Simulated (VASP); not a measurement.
Level of theory: TPSS meta-GGA, VASP's PBE PAW potentials (set 64) (plane waves; VASP).

VASP input:

### KPOINTS
```
Automatic mesh
0
Gamma
1 1 1
0 0 0
```

POSCAR:
```
Cu atom
1
   12.0000000000     0.0000000000     0.0000000000
    0.0000000000    12.5000000000     0.0000000000
    0.0000000000     0.0000000000    13.0000000000
Cu
1
Direct
  0.0000000000   0.0000000000   0.0000000000
```

INCAR:
```
SYSTEM = Cu atom
PREC = Normal
ENCUT = 520
EDIFF = 1E-6
NELM = 200
ALGO = All
LREAL = .FALSE.
LASPH = .TRUE.
ISMEAR = 0
SIGMA = 0.01
METAGGA = TPSS
LMIXTAU = .TRUE.
LMAXMIX = 4
ISPIN = 2
MAGMOM = 1
LORBIT = 10
LWAVE = .FALSE.
LCHARG = .FALSE.
ISYM = 0
NUPDOWN = 1
```

POTCAR, in this order: Cu (PBE.64 set). Program: vasp_gam. Read from the step before: WAVECAR.

Output of the run:

### OSZICAR
```
       N       E                     dE             d eps       ncg     rms           ort
SDA:   1    -0.783205930148E+01   -0.78321E+01    0.00000E+00    10   0.145E+00   0.000E+00
CGA:   2    -0.787253529380E+01   -0.40476E-01   -0.40404E-01    10   0.288E+00   0.973E-03
CGA:   3    -0.789913813283E+01   -0.26603E-01   -0.26649E-01    10   0.912E-02  -0.190E-02
CGA:   4    -0.790168311288E+01   -0.25450E-02   -0.25419E-02    10   0.192E-02   0.412E-04
CGA:   5    -0.790184678734E+01   -0.16367E-03   -0.18021E-03    10   0.691E-03  -0.434E-03
CGA:   6    -0.790195494005E+01   -0.10815E-03   -0.10776E-03    10   0.820E-04   0.499E-04
SDA:   7    -0.790198002967E+01   -0.25090E-04   -0.27984E-04    10   0.163E-03  -0.234E-04
CGA:   8    -0.790198639227E+01   -0.63626E-05   -0.62318E-05    10   0.148E-04   0.400E-04
SDA:   9    -0.790198647587E+01   -0.83603E-07   -0.10488E-05    10   0.755E-05   0.718E-05
CGA:  10    -0.790199024619E+01   -0.37703E-05   -0.37455E-05    10   0.961E-05  -0.385E-06
SDA:  11    -0.790199026173E+01   -0.15546E-07   -0.15629E-07    10   0.715E-05   0.795E-05
   1 F= -.79019903E+01 E0= -.79019903E+01  d E =-.123432E-15  mag=     1.0000
```

OUTCAR:
```
------------------------ aborting loop because EDIFF is reached ----------------------------------------
  FORCE on cell =-STRESS in cart. coord.  units (eV):
  Direction    XX          YY          ZZ          XY          YZ          ZX
  --------------------------------------------------------------------------------------
  Total       -0.0517302     -0.0377672     -0.0431786     -0.0000002     -0.0000169      0.0000008
  in kB       -0.0425031     -0.0310307     -0.0354768     -0.0000002     -0.0000138      0.0000006
  external PRESSURE =      -0.0363369 kB  Pullay stress =       0.0000000 kB
  volume of cell :     1950.00
      direct lattice vectors                 reciprocal lattice vectors
    12.000000000  0.000000000  0.000000000     0.083333333  0.000000000  0.000000000
     0.000000000 12.500000000  0.000000000     0.000000000  0.080000000  0.000000000
     0.000000000  0.000000000 13.000000000     0.000000000  0.000000000  0.076923077
 POSITION                                       TOTAL-FORCE (eV/Angst)
 -----------------------------------------------------------------------------------
      0.00000      0.00000      0.00000         0.000000     -0.000000     -0.000000
 -----------------------------------------------------------------------------------
    total drift:                                0.000000     -0.000000     -0.000000
  FREE ENERGIE OF THE ION-ELECTRON SYSTEM (eV)
  ---------------------------------------------------
  free  energy   TOTEN  =        -7.9019902617 eV

  energy  without entropy=       -7.9019902617  energy(sigma->0) =       -7.90199026

 total charge

# of ion       s       p       d       tot
------------------------------------------
    1        0.342   0.000   9.453   9.796

 magnetization (x)

# of ion       s       p       d       tot
------------------------------------------
    1        0.342   0.000  -0.050   0.292
```
(Selected blocks of OUTCAR.)

**OUTCAR**
```
 val. band max:       -4.6917682042   @ k =   0.0000   0.0000   0.0000

 cond. band min:      -3.6959957762   @ k =   0.0000   0.0000   0.0000


 Fermi energy:        -4.8250124534

 spin component 1

 k-point     1 :       0.0000    0.0000    0.0000
  band No.  band energies     occupation
      1      -4.8848      1.00000
      2      -4.8690      1.00000
      3      -4.8690      1.00000
      4      -4.8689      1.00000
      5      -4.8689      1.00000
      6      -4.8688      1.00000
      7      -0.7463      0.00000
      8      -0.7399      0.00000
      9      -0.7316      0.00000
     10      -0.1931      0.00000

 Fermi energy:        -4.6452042749

 spin component 2

 k-point     1 :       0.0000    0.0000    0.0000
  band No.  band energies     occupation
      1      -4.6920      1.00000
      2      -4.6919      1.00000
      3      -4.6918      1.00000
      4      -4.6918      1.00000
      5      -4.6918      1.00000
      6      -3.6960      0.00000
      7      -0.0241      0.00000
      8      -0.0086      0.00000
      9       0.0061      0.00000
     10       0.0452      0.00000
```

The filled levels are those of 3d¹⁰4s¹, the copper atom's ground configuration.

The cell is a free atom in a box.
